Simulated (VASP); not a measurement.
# LaS (Fm-3m) in VASP: single point with PBEsol

Aim: the single point of LaS with PBEsol.

Program: VASP 6.6.1. These are calculated values, not measurements. Logs are shortened: lines on timing, memory, paths and dates and some standing lists are left out, and cuts for length are marked.

## 1. The cell of the first run

It takes space group Fm-3m (No. 225, cubic). The conventional cell has a = 5.841 Å, b = 5.841 Å, c = 5.841 Å, α = 90.00°, β = 90.00°, γ = 90.00°. La (site symmetry m-3m) has 6 S at 2.92 Å within 3.8 Å. Within 3.8 Å of S (site symmetry m-3m) lie 6 La at 2.92 Å.

## 2. Single point, PBEsol (24.91 Å³/atom)

File INCAR:

```
PREC = Accurate ; ENCUT = 520
EDIFF = 1E-6 ; ISMEAR = 0
SIGMA = 0.05 ; LREAL = False
LASPH = True ; NELM = 80
ALGO = Fast ; ISIF = 2
LWAVE = False ; LCHARG = True
GGA = PS ; LELF = True
LVHAR = True ; NBANDS = 16
```

File KPOINTS:

```
regular mesh
0
Gamma
  10 10 10
```

File POSCAR:

```
LaS
1.0
    0.0000000000      2.9204661339      2.9204661339
    2.9204661339      0.0000000000      2.9204661339
    2.9204661339      2.9204661339      0.0000000000
La S
1 1
Direct
    0.5000000000      0.5000000000      0.5000000000
    0.0000000000      0.0000000000      0.0000000000
```

Potentials or basis: VASP PAW PBE potentials, release 64 (La, S).

On the command line:

```console
> cat potpaw_PBE.64/La/POTCAR potpaw_PBE.64/S/POTCAR > POTCAR
> mpirun -np 1 vasp_std > vasp.out
```

OUTCAR:

```text
PREC = Accurate
   ENCUT = 520
   EDIFF = 1E-6
   ISMEAR = 0
   LREAL = False
   LASPH = True
   NELM = 80
   ISIF = 2
   GGA = PS

 ion  position               nearest neighbor table
   1  0.500  0.500  0.500-   2 2.92   2 2.92   2 2.92   2 2.92   2 2.92   2 2.92
   2  0.000  0.000  0.000-   1 2.92   1 2.92   1 2.92   1 2.92   1 2.92   1 2.92

  LATTYP: Found a face centered cubic cell.
 ALAT       =     5.8409322678

  Lattice vectors:

 A1 = (   0.0000000000,   2.9204661339,   2.9204661339)
 A2 = (   2.9204661339,   0.0000000000,   2.9204661339)
 A3 = (   2.9204661339,   2.9204661339,   0.0000000000)

Analysis of symmetry for initial positions (statically):
=====================================================================
 Subroutine PRICEL returns:
 Original cell was already a primitive cell.

 Routine SETGRP: Setting up the symmetry group for a
 face centered cubic supercell.

 Subroutine GETGRP returns: Found 48 space group operations
 (whereof 48 operations were pure point group operations)
 out of a pool of 48 trial point group operations.

The static configuration has the point symmetry O_h .

Analysis of symmetry for dynamics (positions and initial velocities):
=====================================================================
 Subroutine PRICEL returns:
 Original cell was already a primitive cell.

 Routine SETGRP: Setting up the symmetry group for a
 face centered cubic supercell.

 Subroutine GETGRP returns: Found 48 space group operations
 (whereof 48 operations were pure point group operations)
 out of a pool of 48 trial point group operations.

The dynamic configuration has the point symmetry O_h .

 Subroutine INISYM returns: Found 48 space group operations
 (whereof 48 operations are pure point group operations),
 and found     1 'primitive' translations

----------------------------------------------------------------------------------------

                                     Primitive cell

  volume of cell :      49.8180

  direct lattice vectors                    reciprocal lattice vectors
     0.000000000  2.920466134  2.920466134    -0.171205546  0.171205546  0.171205546
     2.920466134  0.000000000  2.920466134     0.171205546 -0.171205546  0.171205546
     2.920466134  2.920466134  0.000000000     0.171205546  0.171205546 -0.171205546

  length of vectors
     4.130162815  4.130162815  4.130162815     0.296536705  0.296536705  0.296536705

  position of ions in fractional coordinates (direct lattice)
     0.500000000  0.500000000  0.500000000
     0.000000000  0.000000000  0.000000000

  ion indices of the primitive-cell ions
   primitive index   ion index
                 1           1
                 2           2

----------------------------------------------------------------------------------------

 KPOINTS: regular mesh

Automatic generation of k-mesh.
 Grid dimensions read from file:
 generate k-points for:   10   10   10

 Generating k-lattice:

  Cartesian coordinates                     Fractional coordinates (reciprocal lattice)
    -0.017120555  0.017120555  0.017120555     0.100000000  0.000000000  0.000000000
     0.017120555 -0.017120555  0.017120555     0.000000000  0.100000000  0.000000000
     0.017120555  0.017120555 -0.017120555     0.000000000  0.000000000  0.100000000

  Length of vectors
     0.029653670  0.029653670  0.029653670

  Shift w.r.t. Gamma in fractional coordinates (k-lattice)
     0.000000000  0.000000000  0.000000000

 Subroutine IBZKPT returns following result:
 ===========================================

 Found     47 irreducible k-points:

 Following reciprocal coordinates:
            Coordinates               Weight
  0.000000  0.000000  0.000000      1.000000
  0.100000  0.000000  0.000000      8.000000
  0.200000  0.000000  0.000000      8.000000
  0.300000  0.000000  0.000000      8.000000
  0.400000  0.000000  0.000000      8.000000
  0.500000  0.000000  0.000000      4.000000
[... 16 lines left out ...]
  0.300000  0.300000  0.000000      6.000000
  0.400000  0.300000  0.000000     24.000000
 [... further k-points ...]
   k-points           NKPTS =     47   k-points in BZ     NKDIM =     47   number of bands    NBANDS=     16
   number of dos      NEDOS =    301   number of ions     NIONS =      2
   total plane-waves  NPLWV =  32768
   dimension x,y,z NGX =    32 NGY =   32 NGZ =   32
   dimension x,y,z NGXF=    64 NGYF=   64 NGZF=   64
   ions per type =               1   1
   NGX,Y,Z   is equivalent  to a cutoff of  12.88, 12.88, 12.88 a.u.
   NGXF,Y,Z  is equivalent  to a cutoff of  25.76, 25.76, 25.76 a.u.
 SYSTEM =  unknown system
   PREC   = accura    normal or accurate (medium, high low for compatibility)
   ISTART =      0    job   : 0-new  1-cont  2-samecut
   ICHARG =      2    charge: 1-file 2-atom 10-const
   ISPIN  =      1    spin polarized calculation?
   LNONCOLLINEAR =      F non collinear calculations
   LSORBIT =      F    spin-orbit coupling
   LASPH  =      T    aspherical Exc in radial PAW
   ENCUT  =  520.0 eV  38.22 Ry    6.18 a.u.   7.68  7.68  7.68*2*pi/ulx,y,z
   NELM   =     80;   NELMIN=  2; NELMDL= -5     # of ELM steps
   EDIFF  = 0.1E-05   stopping-criterion for ELM
   LREAL  =      F    real-space projection
   EDIFFG = 0.1E-04   stopping-criterion for IOM
   NSW    =      0    number of steps for IOM
   IBRION =     -1    ionic relax: 0-MD 1-quasi-New 2-CG
   NFREE  =      0    steps in history (QN), initial steepest desc. (CG)
   ISIF   =      2    stress and relaxation
   ISYM   =      2    0-nonsym 1-usesym 2-fastsym
   POTIM  = 0.5000    time-step for ionic-motion
   TEBEG  =    0.0;   TEEND  =   0.0 temperature during run
   PSTRESS=    0.0 pullay stress
   NELECT =      17.0000    total number of electrons
   NUPDOWN=      -1.0000    fix difference up-down
   EMIN   =  10.00;   EMAX   =-10.00  energy-range for DOS
   EFERMI =   0.00;   METHOD = LEGACY
   ISMEAR =     0;   SIGMA  =   0.05  broadening in eV -4-tet -1-fermi 0-gaus
   EFERMI_NEDOS =   21; number of points for ismear=-14 and -15
   IALGO  =     68    algorithm
   IMIX   =      4    mixing-type and parameters
     AMIX     =   0.40;   BMIX     =  1.00
     AMIX_MAG =   1.60;   BMIX_MAG =  1.00
  volume/ion in A,a.u.               =      24.91       168.09
  Fermi-wavevector in a.u.,A,eV,Ry     =   1.144008  2.161861 17.806675  1.308754
  Thomas-Fermi vector in A             =   2.280701
   LORBIT       =      0    0 simple, 1 ext, 2 COOP (PROOUT), +10 PAW based schemes
   GGA     = PS    functional components
   LHFCALC =     F    Hartree Fock is set to
   AEXX    =    0.0000 exact exchange contribution
   IVDW    =     0    specifies the selected vdW correction
   LEPSILON=     F    determine dielectric tensor
   LRPA    =     F    only Hartree local field effects (RPA)
 non-spin polarized calculation
 RMM-DIIS sequential band-by-band and
 Gauss-broadening in eV      SIGMA  =   0.05
  energy-cutoff  :      520.00
  volume of cell :       49.82
 maximum number of plane-waves:      1363
   NGX = 15   NGY = 15   NGZ = 15

 number of electron      16.9999999 magnetization

 Free energy of the ion-electron system (eV)
  ---------------------------------------------------
  ext. energy  EPLUGINS =         0.00000000
  ---------------------------------------------------
  free energy    TOTEN  =       -14.19421114 eV

  energy without entropy =      -14.19357547  energy(sigma->0) =      -14.19389331

 E-fermi :   8.8636     XC(G=0): -10.2709

 val. band max:        8.8603326183   @ k =  -0.1000   0.1000   0.0000
 cond. band min:       8.9547116490   @ k =  -0.3000   0.4000   0.1000
 fundamental gap:      0.0943790307
 Fermi energy:         8.8635826155

 k-point     1 :       0.0000    0.0000    0.0000
  band No.  band energies     occupation
      1     -24.1547      2.00000
      2      -7.6648      2.00000
      3      -7.6648      2.00000
      4      -7.6648      2.00000
      5      -5.0304      2.00000
      6       5.6127      2.00000
[... 8 lines left out ...]
     15      10.3502      0.00000
     16      11.0237      0.00000

 k-point     2 :       0.1000    0.0000    0.0000
  band No.  band energies     occupation
      1     -24.1471      2.00000
      2      -7.8390      2.00000
      3      -7.6706      2.00000
      4      -7.6706      2.00000
      5      -4.8318      2.00000
      6       5.2613      2.00000
[... 8 lines left out ...]
     15      10.7581      0.00000
     16      11.0255      0.00000

 k-point     3 :       0.2000    0.0000    0.0000
  band No.  band energies     occupation
      1     -24.1270      2.00000
      2      -8.2147      2.00000
      3      -7.6857      2.00000
      4      -7.6857      2.00000
      5      -4.3889      2.00000
      6       4.5162      2.00000
[... 8 lines left out ...]
     15      11.0296      0.00000
     16      11.1525      0.00000

 k-point     4 :       0.3000    0.0000    0.0000
  band No.  band energies     occupation
      1     -24.1021      2.00000
      2      -8.5882      2.00000
      3      -7.7041      2.00000
      4      -7.7041      2.00000
      5      -3.9239      2.00000
      6       3.7751      2.00000
[... 8 lines left out ...]
     15      11.0346      0.00000
     16      11.3853      0.00000
[... 324 lines left out ...]
 k-point    22 :      -0.2000    0.2000    0.0000
  band No.  band energies     occupation
      1     -24.0938      2.00000
      2      -8.5228      2.00000
      3      -7.8869      2.00000
      4      -7.6891      2.00000
      5      -3.9672      2.00000
      6       3.6746      2.00000
[... 8 lines left out ...]
     15      10.9928      0.00000
     16      11.3675      0.00000

 k-point    23 :       0.3000    0.3000    0.0000
  band No.  band energies     occupation
      1     -24.0858      2.00000
      2      -8.3529      2.00000
      3      -7.8542      2.00000
      4      -7.8542      2.00000
      5      -4.4359      2.00000
      6       4.0389      2.00000
[... 8 lines left out ...]
     15      11.2366      0.00000
     16      11.2405      0.00000

 k-point    24 :       0.4000    0.3000    0.0000
  band No.  band energies     occupation
      1     -24.0702      2.00000
      2      -8.4287      2.00000
      3      -7.9147      2.00000
      4      -7.8820      2.00000
      5      -4.4789      2.00000
      6       4.3075      2.00000
[... 8 lines left out ...]
     15      11.0641      0.00000
     16      11.2606      0.00000

 [... further k-points ...]

------------------------ aborting loop because EDIFF is reached ----------------------------------------

  FORCE on cell =-STRESS in cart. coord.  units (eV):
  Direction    XX          YY          ZZ          XY          YZ          ZX
  --------------------------------------------------------------------------------------
  -------------------------------------------------------------------------------------
  Total       -0.5184731     -0.5184731     -0.5184731      0.0000000     -0.0000000      0.0000000
  in kB      -16.6744027    -16.6744027    -16.6744027      0.0000000     -0.0000000      0.0000000
  external PRESSURE =     -16.6744027 kB  Pullay stress =       0.0000000 kB

 VOLUME and BASIS-vectors are now :
 -----------------------------------------------------------------------------
  energy-cutoff  :      520.00
  volume of cell :       49.82
      direct lattice vectors                 reciprocal lattice vectors
     0.000000000  2.920466134  2.920466134    -0.171205546  0.171205546  0.171205546
     2.920466134  0.000000000  2.920466134     0.171205546 -0.171205546  0.171205546
     2.920466134  2.920466134  0.000000000     0.171205546  0.171205546 -0.171205546

 POSITION                                       TOTAL-FORCE (eV/Angst)
 -----------------------------------------------------------------------------------
      2.92047      2.92047      2.92047        -0.000000     -0.000000     -0.000000
      0.00000      0.00000      0.00000         0.000000      0.000000      0.000000
 -----------------------------------------------------------------------------------
    total drift:                                0.000000     -0.000000     -0.000000

  FREE ENERGIE OF THE ION-ELECTRON SYSTEM (eV)
  ---------------------------------------------------
  free  energy   TOTEN  =       -14.1942111433 eV

  energy  without entropy=      -14.1935754711  energy(sigma->0) =      -14.19389331
```

It took 95 s on 1 thread of Oxide Virtual Turin-like, shared host; peak memory 0.18 GiB.

What came out:

- Free energy: -14.1942 eV
- Pressure: -1.7 GPa
- Band gap on the k mesh: zero (an odd number of electrons rules out a gap without spin polarisation)

Caveat: the PAW data sets were made with another functional, which shifts forces and pressure a little; spin-orbit coupling is left out, which moves the levels of the heavy elements; an odd number of electrons without spin polarisation forces a metal; a magnetic or distorted state may lie lower.

The gap in the log of VASP goes by the Fermi energy; the results here count the filled bands.